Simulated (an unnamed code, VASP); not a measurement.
# CdS in two plane-wave programs, part 2 of 2

Wanted: the spread between two codes on one cell, functional and k mesh. The cell is taken from a series of runs on this material, whose earlier steps may have relaxed, scaled, displaced or heated it; both programs get it as it stands.

VASP 6.6.1 and the unnamed code.

So far. Step 2 (unnamed code: single point, HSE06): The run ends at a pressure of 0.65 GPa, with forces up to 0.0082 eV/Å.

### Step 3. VASP: single point, HSE06

Level of this step: HSE06; plane waves and PAW (Cd, S) (VASP).

The same cell, functional, mesh and smearing now go to VASP, with its own data sets.

Lines of VASP's logs that name or quote its potential files are left out.

The run reads the wave functions of an earlier VASP run, which isn't shown here.

Contents of INCAR:

```
SYSTEM = CdS
PREC = Accurate
ENCUT = 400
EDIFF = 1E-06
NELM = 100
ISMEAR = -1
SIGMA = 0.02
LREAL = .FALSE.
ALGO = Normal
LHFCALC = .TRUE.
AEXX = 0.25
GGA = PE
HFSCREEN = 0.208
LASPH = .TRUE.
NBANDS = 24
PRECFOCK = Fast
LORBIT = 11
LWAVE = .FALSE.
LCHARG = .FALSE.
KPAR = 8
ISIF = 2
```

Contents of POSCAR:

```
CdS
1.0
    4.2067309200      0.0000000000      0.0000000000
   -2.1033654600      3.6431358436      0.0000000000
    0.0000000000      0.0000000000      6.5818945664
Cd S
2 2
Direct
    0.3333333333      0.6666666667      0.0045269793
    0.6666666667      0.3333333333      0.5045269793
    0.6666666667      0.3333333333      0.1188260207
    0.3333333333      0.6666666667      0.6188260207
```

Contents of KPOINTS:

```
Automatic mesh
0
Gamma
5 5 3
0 0 0
```

Potentials, in the order of the species: Cd and S (PBE family, release 64).

On the command line:

```sh
> mpirun -np 8 vasp_std
```

Numbers of over 12 decimals in the logs are rounded to 6 here.

The program printed:

```text
[banner, memory and clock lines left out]
running    8 mpi-ranks, on    1 nodes
 distrk:  each k-point on    1 cores,    8 groups
 distr:  one band on    1 cores,    1 groups

 POSCAR found type information on POSCAR CdS
 POSCAR found :  2 types and       4 ions
|                                                                             |
|           W    W    AA    RRRRR   N    N  II  N    N   GGGG   !!!           |
|           W    W   A  A   R    R  NN   N  II  NN   N  G    G  !!!           |
|           W    W  A    A  R    R  N N  N  II  N N  N  G       !!!           |
|           W WW W  AAAAAA  RRRRR   N  N N  II  N  N N  G  GGG   !            |
|           WW  WW  A    A  R   R   N   NN  II  N   NN  G    G                |
|           W    W  A    A  R    R  N    N  II  N    N   GGGG   !!!           |
|                                                                             |
|     For optimal performance we recommend to set                             |
|       NCORE = 2 up to number-of-cores-per-socket                            |
|     NCORE specifies how many cores store one orbital (NPAR=cpu/NCORE).      |
|     This setting can greatly improve the performance of VASP for DFT.       |
|     The default, NCORE=1 might be grossly inefficient on modern             |
|     multi-core architectures or massively parallel machines. Do your        |
|     Unfortunately you need to use the default for GW and RPA                |
|     calculations (for HF NCORE is supported but not extensively tested      |
|     yet).                                                                   |
|                                                                             |

 LDA part: xc-table for (Slater+PW92), standard interpolation
 found WAVECAR, reading the header
 POSCAR, INCAR and KPOINTS ok, starting setup
 FFT: planning ... GRIDC
 FFT: planning ... GRID_SOFT
 FFT: planning ... GRID
 reading WAVECAR
 the WAVECAR file was read successfully
 initial charge from wavefunction
 entering main loop
       N       E                     dE             d eps       ncg     rms          rms(c)
DAV:   1    -0.152162838230E+02   -0.15216E+02   -0.80699E-01   488   0.741E+00    0.238E+00
DAV:   2    -0.152233035253E+02   -0.70197E-02   -0.85432E-02   552   0.321E+00    0.135E+00
DAV:   3    -0.152214268921E+02    0.18766E-02   -0.73760E-03   560   0.888E-01    0.867E-01
DAV:   4    -0.152210920227E+02    0.33487E-03   -0.87410E-04   576   0.242E-01    0.528E-01
DAV:   5    -0.152210163786E+02    0.75644E-04   -0.13056E-04   552   0.730E-02    0.316E-01
DAV:   6    -0.152209913072E+02    0.25071E-04   -0.17722E-05   568   0.305E-02    0.184E-01
DAV:   7    -0.152209808488E+02    0.10458E-04   -0.40602E-06   560   0.157E-02    0.106E-01
DAV:   8    -0.152209771723E+02    0.36764E-05   -0.18304E-06   488   0.991E-03    0.612E-02
DAV:   9    -0.152209758349E+02    0.13374E-05   -0.79254E-07   392   0.656E-03    0.359E-02
DAV:  10    -0.152209753372E+02    0.49771E-06   -0.29570E-07   344   0.414E-03
   1 F= -.15220975E+02 E0= -.15220975E+02  d E =-.182550E-11
```

Hardware: 8 MPI ranks of Intel Xeon Platinum 8259CL at 2.50GHz (Skylake/Cascade Lake), shared host.

OUTCAR, selected parts (step 3):

```text
ion  position               nearest neighbor table
   1  0.333  0.667  0.005-   4 2.54   3 2.54   3 2.54   3 2.54
   2  0.667  0.333  0.505-   3 2.54   4 2.54   4 2.54   4 2.54
   3  0.667  0.333  0.119-   2 2.54   1 2.54   1 2.54   1 2.54
   4  0.333  0.667  0.619-   1 2.54   2 2.54   2 2.54   2 2.54

  LATTYP: Found a hexagonal cell.
 ALAT       =     4.2067309200
 C/A-ratio  =     1.5646103094

 Subroutine GETGRP returns: Found 12 space group operations
 (whereof  6 operations were pure point group operations)

The static configuration has the point symmetry C_3v.
 The point group associated with its full space group is C_6v.

 Found     10 irreducible k-points:

   k-points           NKPTS =     10   k-points in BZ     NKDIM =     75   number of bands    NBANDS=     24

   dimension x,y,z NGX =    28 NGY =   28 NGZ =   48
   dimension x,y,z NGXF=    56 NGYF=   56 NGZF=   96

   ENCUT  =  400.0 eV  29.40 Ry    5.42 a.u.   6.86  6.86 10.73*2*pi/ulx,y,z

   NELECT =      36.0000    total number of electrons

 k-points in reciprocal lattice and weights: Automatic mesh
   0.00000000  0.00000000  0.00000000       0.013
   0.20000000  0.00000000  0.00000000       0.080
   0.40000000 -0.00000000  0.00000000       0.080
   0.20000000  0.20000000  0.00000000       0.080
   0.40000000  0.20000000  0.00000000       0.080
   0.00000000  0.00000000  0.33333333       0.027
   0.20000000  0.00000000  0.33333333       0.160
   0.40000000 -0.00000000  0.33333333       0.160
   0.20000000  0.20000000  0.33333333       0.160
   0.40000000  0.20000000  0.33333333       0.160

  exchange ACFDT corr.  =         0.00000000  see jH, gK, PRB 81, 115126

 average (electrostatic) potential at core
       1 -32.9333       2 -32.9333       3 -85.6370       4 -85.6370

 E-fermi :   1.0009

 k-point     1 :       0.0000    0.0000    0.0000
  band No.  band energies     occupation
    ...
     14      -0.3612      2.00000
     15      -0.3612      2.00000
     16       0.4815      2.00000
     17       0.4815      2.00000
     18       0.5460      2.00000
     19       2.7455      0.00000
     20       4.1024      0.00000
     21       7.9836      0.00000
     22       7.9836      0.00000
     23       8.9077      0.00000
    ...

 k-point     2 :       0.2000    0.0000    0.0000
  band No.  band energies     occupation
    ...
     14      -1.6368      2.00000
     15      -1.0155      2.00000
     16      -0.8152      2.00000
     17       0.2056      2.00000
     18       0.2309      2.00000
     19       4.1789      0.00000
     20       5.2109      0.00000
     21       7.2170      0.00000
     22       8.3527      0.00000
     23       8.5745      0.00000
    ...

 k-point     3 :       0.4000   -0.0000    0.0000
  band No.  band energies     occupation
    ...
     14      -2.8614      2.00000
     15      -2.2813      2.00000
     16      -1.4417      2.00000
     17      -0.5482      2.00000
     18      -0.2392      2.00000
     19       5.2580      0.00000
     20       5.3456      0.00000
     21       6.9200      0.00000
     22       8.1384      0.00000
     23       8.7991      0.00000
    ...

  Total       -0.0837253     -0.0837253      1.0697136      0.0000000      0.0000000      0.0000000
  in kB       -1.3298298     -1.3298298     16.9905356      0.0000000      0.0000000      0.0000000
  external PRESSURE =       4.7769587 kB  Pullay stress =       0.0000000 kB

  energy-cutoff  :      400.00
  volume of cell :      100.87
      direct lattice vectors                 reciprocal lattice vectors
     4.206730920  0.000000000  0.000000000     0.237714277  0.137244402  0.000000000
    -2.103365460  3.643135844  0.000000000     0.000000000  0.274488804  0.000000000
     0.000000000  0.000000000  6.581894566     0.000000000  0.000000000  0.151931938

 POSITION                                       TOTAL-FORCE (eV/Angst)
 -----------------------------------------------------------------------------------
     -0.00000      2.42876      0.02980         0.000000     -0.000000      0.010531
      2.10337      1.21438      3.32074        -0.000000      0.000000      0.010531
      2.10337      1.21438      0.78210         0.000000      0.000000     -0.010531
     -0.00000      2.42876      4.07305        -0.000000      0.000000     -0.010531
 -----------------------------------------------------------------------------------
    total drift:                               -0.000000      0.000000      0.000554

  FREE ENERGIE OF THE ION-ELECTRON SYSTEM (eV)
  ---------------------------------------------------
  free  energy   TOTEN  =       -15.2209753372 eV

  energy  without entropy=      -15.2209753372  energy(sigma->0) =      -15.22097534

 total charge
# of ion       s       p       d       tot
------------------------------------------
    1        0.394   0.312   9.604  10.310
    2        0.394   0.312   9.604  10.310
    3        1.313   2.426   0.000   3.740
    4        1.313   2.426   0.000   3.740
--------------------------------------------------
tot          3.415   5.476  19.208  28.099

[... 3 further parts left out ...]
```

The run ends at a pressure of 0.48 GPa, with forces up to 0.011 eV/Å.

### Step 4. Comparison

Known differences besides the potentials themselves: exact exchange at q = 0 is treated differently, which shows on coarse meshes; VASP keeps PBE cores, the unnamed code makes them for the functional; the data sets hold 52 valence electrons in the unnamed code (on its PAW soft_1 files) and 36 in VASP; the cutoff is 600 eV in the unnamed code and 400 eV in VASP; VASP takes a coarser grid for exact exchange (PRECFOCK = Fast). Total energies have different zeros and are not compared.

Both answers:

| quantity | unnamed code | VASP | difference |
| --- | --- | --- | --- |
| pressure (GPa) | 0.65 | 0.48 | +0.17 |
| gap on the k mesh (eV) | 2.201 | 2.200 | +0.001 |

The largest component of a force difference here is 2 meV/Å. A gap on the mesh is an upper bound, since the band edges may lie between its points.

### Step 5. What came out

```yaml
difference_in_gap_on_the_k_mesh_single_point_hse06: 0.0012 eV
```

The difference in gap on the k mesh is 0.0012 eV (single point, HSE06), within the 0.08 eV picked in this series as the mark of a large difference. The data sets hold unlike numbers of valence electrons (52 in the unnamed code and 36 in VASP), so part of the differences may come from the potentials. Such differences can come from data sets, numerical settings and the points named under the comparisons, not from the functional's error against experiment.

[Lines on the potential files, build, host, timing and source positions are cut from VASP's logs without a mark.]

[Logs are printed without paths, hosts, clocks, repeated set-up lines and the standing remarks that a program may print on its own settings, such as how far it seeks lower states.]

[Hosts, paths, dates, database ids (printed as entryN), source tags and the programs' standing remarks are cut or masked in the printed files.]

[VASP runs that did not converge can be left out without a line of their own.]
